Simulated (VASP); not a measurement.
# MgZn3O4 (Cmmm) in VASP: single point with PBEsol

Aim: the single point of MgZn3O4 with PBEsol.

Program: VASP 6.6.1. These are calculated values, not measurements. Logs are shortened: lines on timing, memory, paths and dates and some standing lists are left out, and cuts for length are marked.

## Step 1: The cell of the first run

The structure is orthorhombic, space group Cmmm (No. 65). The conventional cell has a = 6.009 Å, b = 8.498 Å, c = 3.013 Å, α = 90.00°, β = 90.00°, γ = 90.00°. Within 2.8 Å of Zn (site symmetry mmm) lie 6 O at 2.14 Å. Zn (site symmetry 2/m) has 6 O at 2.12 to 2.13 Å within 2.8 Å. Within 2.8 Å of Mg (site symmetry mmm) lie 6 O at 2.11 Å. O (site symmetry m2m) has 1 Mg at 2.11 Å and 5 Zn at 2.13 to 2.14 Å within 2.8 Å. Within 2.8 Å of O (site symmetry 2mm) lie 2 Mg at 2.11 Å and 4 Zn at 2.12 to 2.14 Å.

## Step 2: Single point, PBEsol

INCAR reads:

```
SYSTEM = MgZn3O4
PREC     = Accurate       ! precision mode
ENCUT    = 520            ! plane-wave cutoff, eV
EDIFF    = 1E-6           ! SCF threshold, eV
ISMEAR   = -1             ! smearing method
SIGMA    = 0.02           ! smearing width, eV
LREAL    = Auto         
LASPH    = .TRUE.         ! aspherical terms in the spheres
NELM     = 80             ! most SCF steps
ALGO     = Normal         ! electronic algorithm
ISIF     = 2              ! what is computed and relaxed
LWAVE    = .FALSE.        ! write WAVECAR
LCHARG   = .FALSE.        ! write CHGCAR
GGA      = PS             ! functional
NBANDS   = 76             ! bands
```

KPOINTS reads:

```
Automatic mesh
0
G
  5 5 5
  0 0 0
```

POSCAR reads:

```
MgZn3O4
1.0
    0.0061321078      4.2549937909      4.2490639687
    4.2549937909      0.0061321078      4.2490639687
    4.2611258988      4.2611258988      0.0000000000
Zn Mg O
6 2 8
Direct
    0.0000000000      0.0000000000      0.0000000000
    0.0000000000      0.0000000000      0.5000000000
    0.0000000000      0.5000000000      0.0000000000
    0.0000000000      0.5000000000      0.5000000000
    0.5000000000      0.0000000000      0.0000000000
    0.5000000000      0.0000000000      0.5000000000
    0.5000000000      0.5000000000      0.0000000000
    0.5000000000      0.5000000000      0.5000000000
    0.2512704894      0.2512704894      0.2487295106
    0.2512704894      0.2512704894      0.7487295106
    0.2540056434      0.7459943566      0.2500000000
    0.2540056434      0.7459943566      0.7500000000
    0.7459943566      0.2540056434      0.2500000000
    0.7459943566      0.2540056434      0.7500000000
    0.7487295106      0.7487295106      0.2512704894
    0.7487295106      0.7487295106      0.7512704894
```

Potentials or basis: VASP PAW PBE potentials, release 64 (Zn, Mg, O).

Run with:

```console
$ cat potpaw_PBE.64/Zn/POTCAR potpaw_PBE.64/Mg/POTCAR potpaw_PBE.64/O/POTCAR > POTCAR
$ mpirun -np 1 vasp_std > vasp.out
```

OUTCAR:

```text
SYSTEM = MgZn3O4
   PREC = Accurate
   ENCUT = 520
   EDIFF = 1E-6
   ISMEAR = -1
   LREAL = Auto
   LASPH = .TRUE.
   NELM = 80
   ISIF = 2
   GGA = PS

 ion  position               nearest neighbor table
   1  0.000  0.000  0.000-  10 2.14  15 2.14  12 2.14  13 2.14  14 2.14  11 2.14   7 3.00   7 3.00
                             3 3.01   3 3.01   5 3.01   5 3.01   6 3.01   4 3.01   6 3.01   4 3.01
   2  0.000  0.000  0.500-   9 2.14  16 2.14  12 2.14  13 2.14  14 2.14  11 2.14   8 3.00   8 3.00
                             4 3.01   4 3.01   6 3.01   6 3.01   5 3.01   5 3.01   3 3.01   3 3.01
   3  0.000  0.500  0.000-  12 2.12  13 2.12   9 2.13  16 2.13  15 2.13  10 2.13   5 3.00   5 3.00
                             1 3.01   1 3.01   7 3.01   7 3.01   8 3.01   2 3.01   2 3.01   8 3.01
   4  0.000  0.500  0.500-  11 2.12  14 2.12  10 2.13  15 2.13   9 2.13  16 2.13   6 3.00   6 3.00
                             2 3.01   2 3.01   8 3.01   8 3.01   7 3.01   1 3.01   7 3.01   1 3.01
   5  0.500  0.000  0.000-  11 2.12  14 2.12   9 2.13  16 2.13  15 2.13  10 2.13   3 3.00   3 3.00
                             1 3.01   7 3.01   1 3.01   7 3.01   8 3.01   2 3.01   2 3.01   8 3.01
   6  0.500  0.000  0.500-  12 2.12  13 2.12  10 2.13  15 2.13   9 2.13  16 2.13   4 3.00   4 3.00
                             2 3.01   8 3.01   2 3.01   8 3.01   7 3.01   1 3.01   1 3.01   7 3.01
   7  0.500  0.500  0.000-  11 2.11  12 2.11  13 2.11  14 2.11   9 2.11  16 2.11   1 3.00   1 3.00
                             3 3.01   5 3.01   5 3.01   3 3.01   6 3.01   4 3.01   6 3.01   4 3.01
   8  0.500  0.500  0.500-  11 2.11  12 2.11  13 2.11  14 2.11  10 2.11  15 2.11   2 3.00   2 3.00
                             4 3.01   6 3.01   6 3.01   4 3.01   5 3.01   3 3.01   3 3.01   5 3.01
   9  0.251  0.251  0.249-   7 2.11   5 2.13   3 2.13   6 2.13   4 2.13   2 2.14
  10  0.251  0.251  0.749-   8 2.11   6 2.13   4 2.13   3 2.13   5 2.13   1 2.14
  11  0.254  0.746  0.250-   7 2.11   8 2.11   4 2.12   5 2.12   1 2.14   2 2.14
  12  0.254  0.746  0.750-   7 2.11   8 2.11   3 2.12   6 2.12   1 2.14   2 2.14
  13  0.746  0.254  0.250-   7 2.11   8 2.11   3 2.12   6 2.12   1 2.14   2 2.14
  14  0.746  0.254  0.750-   7 2.11   8 2.11   4 2.12   5 2.12   1 2.14   2 2.14
  15  0.749  0.749  0.251-   8 2.11   6 2.13   4 2.13   3 2.13   5 2.13   1 2.14
  16  0.749  0.749  0.751-   7 2.11   5 2.13   3 2.13   6 2.13   4 2.13   2 2.14

  LATTYP: Found a body centered orthorhombic cell.
 ALAT       =     6.0087978169
 B/A-ratio  =     1.0028864709
 C/A-ratio  =     1.4142808922

  Lattice vectors:

 A1 = (   4.2549937910,   0.0061321079,  -4.2490639687)
 A2 = (  -4.2549937909,  -0.0061321078,  -4.2490639687)
 A3 = (   0.0061321078,   4.2549937909,   4.2490639687)

Analysis of symmetry for initial positions (statically):
=====================================================================
 Subroutine PRICEL returns following result:

  LATTYP: Found a base centered orthorhombic cell.
 ALAT       =     6.0087978169
 B/A-ratio  =     1.4142808922
 C/A-ratio  =     0.5014432355

  Lattice vectors:

 A1 = (  -2.1244308415,   2.1244308416,  -4.2490639687)
 A2 = (  -2.1244308416,   2.1244308415,   4.2490639687)
 A3 = (   2.1305629494,   2.1305629494,   0.0000000000)

   2 primitive cells build up your supercell.

 Routine SETGRP: Setting up the symmetry group for a
 body centered orthorhombic supercell.

 Subroutine GETGRP returns: Found  8 space group operations
 (whereof  8 operations were pure point group operations)
 out of a pool of  8 trial point group operations.

The static configuration has the point symmetry D_2h.

Analysis of symmetry for dynamics (positions and initial velocities):
=====================================================================
 Subroutine PRICEL returns following result:

  LATTYP: Found a base centered orthorhombic cell.
 ALAT       =     6.0087978169
 B/A-ratio  =     1.4142808922
 C/A-ratio  =     0.5014432355

  Lattice vectors:

 A1 = (  -2.1244308415,   2.1244308416,  -4.2490639687)
 A2 = (  -2.1244308416,   2.1244308415,   4.2490639687)
 A3 = (   2.1305629494,   2.1305629494,   0.0000000000)

   2 primitive cells build up your supercell.

 Routine SETGRP: Setting up the symmetry group for a
 body centered orthorhombic supercell.

 Subroutine GETGRP returns: Found  8 space group operations
 (whereof  8 operations were pure point group operations)
 out of a pool of  8 trial point group operations.

The dynamic configuration has the point symmetry D_2h.

 Subroutine INISYM returns: Found  8 space group operations
 (whereof  8 operations are pure point group operations),
 and found     2 'primitive' translations

----------------------------------------------------------------------------------------

                                     Primitive cell
[... 45 lines left out ...]
     0.023467976  0.023467976 -0.023534595     0.000000000  0.000000000  0.200000000

  Length of vectors
     0.040764408  0.040764408  0.040686226

  Shift w.r.t. Gamma in fractional coordinates (k-lattice)
     0.000000000  0.000000000  0.000000000

 Subroutine IBZKPT returns following result:
 ===========================================

 Found     27 irreducible k-points:

 Following reciprocal coordinates:
            Coordinates               Weight
  0.000000  0.000000  0.000000      1.000000
  0.200000  0.000000  0.000000      4.000000
  0.400000  0.000000  0.000000      4.000000
  0.200000  0.200000  0.000000      2.000000
  0.400000  0.200000  0.000000      4.000000
 -0.400000  0.200000  0.000000      4.000000
[... 16 lines left out ...]
 -0.200000 -0.000000  0.400000      8.000000
  0.200000  0.200000  0.400000      2.000000
 [... further k-points ...]
   k-points           NKPTS =     27   k-points in BZ     NKDIM =     27   number of bands    NBANDS=     76
   number of dos      NEDOS =    301   number of ions     NIONS =     16
   total plane-waves  NPLWV = 110592
   dimension x,y,z NGX =    48 NGY =   48 NGZ =   48
   dimension x,y,z NGXF=    96 NGYF=   96 NGZF=   96
   ions per type =               6   2   8
   NGX,Y,Z   is equivalent  to a cutoff of  13.27, 13.27, 13.24 a.u.
   NGXF,Y,Z  is equivalent  to a cutoff of  26.54, 26.54, 26.48 a.u.
 SYSTEM =  MgZn3O4
   PREC   = accura    normal or accurate (medium, high low for compatibility)
   ISTART =      0    job   : 0-new  1-cont  2-samecut
   ICHARG =      2    charge: 1-file 2-atom 10-const
   ISPIN  =      1    spin polarized calculation?
   LNONCOLLINEAR =      F non collinear calculations
   LSORBIT =      F    spin-orbit coupling
   LASPH  =      T    aspherical Exc in radial PAW
   ENCUT  =  520.0 eV  38.22 Ry    6.18 a.u.  11.18 11.18 11.20*2*pi/ulx,y,z
   NELM   =     80;   NELMIN=  2; NELMDL= -5     # of ELM steps
   EDIFF  = 0.1E-05   stopping-criterion for ELM
   LREAL  =      T    real-space projection
   EDIFFG = 0.1E-04   stopping-criterion for IOM
   NSW    =      0    number of steps for IOM
   IBRION =     -1    ionic relax: 0-MD 1-quasi-New 2-CG
   NFREE  =      0    steps in history (QN), initial steepest desc. (CG)
   ISIF   =      2    stress and relaxation
   ISYM   =      2    0-nonsym 1-usesym 2-fastsym
   POTIM  = 0.5000    time-step for ionic-motion
   TEBEG  =    0.0;   TEEND  =   0.0 temperature during run
   PSTRESS=    0.0 pullay stress
   NELECT =     124.0000    total number of electrons
   NUPDOWN=      -1.0000    fix difference up-down
   EMIN   =  10.00;   EMAX   =-10.00  energy-range for DOS
   EFERMI =   0.00;   METHOD = LEGACY
   ISMEAR =    -1;   SIGMA  =   0.02  broadening in eV -4-tet -1-fermi 0-gaus
   EFERMI_NEDOS =   21; number of points for ismear=-14 and -15
   IALGO  =     38    algorithm
   IMIX   =      4    mixing-type and parameters
     AMIX     =   0.40;   BMIX     =  1.00
     AMIX_MAG =   1.60;   BMIX_MAG =  1.00
  volume/ion in A,a.u.               =       9.62        64.89
  Fermi-wavevector in a.u.,A,eV,Ry     =   1.523498  2.878994 31.579764  2.321047
  Thomas-Fermi vector in A             =   2.631933
   LORBIT       =      0    0 simple, 1 ext, 2 COOP (PROOUT), +10 PAW based schemes
   GGA     = PS    functional components
   LHFCALC =     F    Hartree Fock is set to
   AEXX    =    0.0000 exact exchange contribution
   IVDW    =     0    specifies the selected vdW correction
   LEPSILON=     F    determine dielectric tensor
   LRPA    =     F    only Hartree local field effects (RPA)
 non-spin polarized calculation
  energy-cutoff  :      520.00
  volume of cell :      153.86
 maximum number of plane-waves:      4163
 NGX is ok and might be reduce to    48
   NGX = 23   NGY = 23   NGZ = 23

 number of electron     123.9999967 magnetization

 Free energy of the ion-electron system (eV)
  ---------------------------------------------------
  ext. energy  EPLUGINS =         0.00000000
  ---------------------------------------------------
  free energy    TOTEN  =       -81.99796265 eV

  energy without entropy =      -81.99796265  energy(sigma->0) =      -81.99796265

 E-fermi :   3.5746     XC(G=0): -12.2812

 val. band max:        3.0927923305   @ k =   0.0000   0.0000   0.0000
 cond. band min:       4.3671525220   @ k =   0.0000   0.0000   0.0000
 fundamental gap:      1.2743601914
 Fermi energy:         3.5745908345

 k-point     1 :       0.0000    0.0000    0.0000
  band No.  band energies     occupation
      1     -15.5169      2.00000
      2     -14.1561      2.00000
      3     -14.1488      2.00000
      4     -14.0669      2.00000
      5     -14.0588      2.00000
      6     -14.0062      2.00000
[... 1837 lines left out ...]
     73      12.8345      0.00000
     74      13.1648      0.00000

 [... further k-points ...]

 [bands above 74 left out]

------------------------ aborting loop because EDIFF is reached ----------------------------------------

  FORCE on cell =-STRESS in cart. coord.  units (eV):
  Direction    XX          YY          ZZ          XY          YZ          ZX
  --------------------------------------------------------------------------------------
  -------------------------------------------------------------------------------------
  Total        0.7300727      0.7300727      0.7204767      0.0143675     -0.0000000     -0.0000000
  in kB        7.6025004      7.6025004      7.5025740      0.1496138     -0.0000000     -0.0000000
  external PRESSURE =       7.5691916 kB  Pullay stress =       0.0000000 kB

 VOLUME and BASIS-vectors are now :
 -----------------------------------------------------------------------------
  energy-cutoff  :      520.00
  volume of cell :      153.86
      direct lattice vectors                 reciprocal lattice vectors
     0.006132108  4.254993791  4.249063969    -0.117678578  0.117678578  0.117672975
     4.254993791  0.006132108  4.249063969     0.117678578 -0.117678578  0.117672975
     4.261125899  4.261125899  0.000000000     0.117339880  0.117339880 -0.117672975

 POSITION                                       TOTAL-FORCE (eV/Angst)
 -----------------------------------------------------------------------------------
      0.00000      0.00000      0.00000         0.000000      0.000000      0.000000
      2.13056      2.13056      0.00000         0.000000      0.000000      0.000000
      2.12750      0.00307      2.12453         0.000000      0.000000      0.000000
      4.25806      2.13363      2.12453         0.000000      0.000000      0.000000
      0.00307      2.12750      2.12453         0.000000      0.000000      0.000000
      2.13363      4.25806      2.12453         0.000000      0.000000      0.000000
[... 8 lines left out ...]
      4.26113      4.26113      6.36280         0.000000      0.000000     -0.050344
      6.39169      6.39169      6.36280         0.000000      0.000000     -0.050344
 -----------------------------------------------------------------------------------
    total drift:                                0.000000      0.000000      0.000000

  FREE ENERGIE OF THE ION-ELECTRON SYSTEM (eV)
  ---------------------------------------------------
  free  energy   TOTEN  =       -81.9979626541 eV

  energy  without entropy=      -81.9979626541  energy(sigma->0) =      -81.99796265
```

Wall time 18 min (1 thread of AMD EPYC 7R13 (Zen 3), shared host); peak memory 0.41 GiB.

Results:

```
Free energy            : -81.9980 eV
Pressure               : 0.8 GPa
Largest force          : 0.068 eV/Å
Band gap on the k mesh : 1.27 eV
```

Forces on the atoms (eV/Å):
```
Zn   0.000  0.000  0.000
Zn   0.000  0.000  0.000
Zn   0.000  0.000  0.000
Zn   0.000  0.000  0.000
Zn   0.000  0.000  0.000
Zn   0.000  0.000  0.000
Mg   0.000  0.000  0.000
Mg   0.000  0.000  0.000
O    0.000  0.000  0.050
O    0.000  0.000  0.050
O   -0.048  0.048  0.000
O   -0.048  0.048  0.000
O    0.048 -0.048  0.000
O    0.048 -0.048  0.000
O    0.000  0.000 -0.050
O    0.000  0.000 -0.050
```

Caveat: the PAW data sets were made with another functional, which shifts forces and pressure a little.
